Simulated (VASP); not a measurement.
Computed with PBE GGA, VASP's PBE PAW potentials (set 64) (plane waves; VASP).

A VASP calculation is set up with these files.

### KPOINTS
```
Automatic mesh
0
G
 6 6 6
```

File POSCAR:
```
PbS
1
    0.0000000000     3.0322103033     3.0322103033
    3.0322103033     0.0000000000     3.0322103033
    3.0322103033     3.0322103033     0.0000000000
Pb S
1 1
Direct
  0.0000000000   0.0000000000   0.0000000000
  0.5000000000   0.5000000000   0.5000000000
```

**INCAR**
```
ALGO=Normal
EDIFF=1E-6
ENCUT=520
GGA=PE
ISMEAR=0
LASPH=.TRUE.
LCHARG=.FALSE.
LMAXMIX=4
LREAL=.FALSE.
LWAVE=.TRUE.
NELM=100
PREC=Accurate
SIGMA=0.05
SYSTEM=PbS
```

POTCAR, in this order: Pb_d S (PBE.64 set). Program: vasp_std.

Unless said otherwise, spin-orbit coupling is left out, though it shifts the bands of the heavy elements here.

Task: Estimate the energy per atom (σ→0), pressure, band gap (on the k-mesh).

Result: 
| Quantity | Value |
|---|---|
| energy per atom (σ→0) | -4.382 eV/atom |
| band gap (on the k-mesh) | 0.59 eV |
| pressure | -1.46 GPa |

OSZICAR:
```
...
DAV:   7    -0.876080676051E+01   -0.28501E-02   -0.15512E-01   480   0.219E+00    0.180E+00
DAV:   8    -0.876474654032E+01   -0.39398E-02   -0.19430E-02   484   0.171E+00    0.404E-01
DAV:   9    -0.876401853294E+01    0.72801E-03   -0.40590E-03   662   0.609E-01    0.114E-01
DAV:  10    -0.876429418373E+01   -0.27565E-03   -0.45920E-04   472   0.140E-01    0.759E-02
DAV:  11    -0.876429738585E+01   -0.32021E-05   -0.55074E-05   552   0.927E-02    0.865E-03
DAV:  12    -0.876429870473E+01   -0.13189E-05   -0.38231E-06   502   0.214E-02    0.454E-03
DAV:  13    -0.876429868690E+01    0.17826E-07   -0.26076E-07   344   0.502E-03
   1 F= -.87642987E+01 E0= -.87642987E+01  d E =-.328342E-12
```

The compound is PbS in the rock salt structure. The cell comes from an earlier relaxation, which changed the volume by +6 %, but it isn't at equilibrium in this setup: the negative pressure shows that it is stretched and would contract if relaxed here.
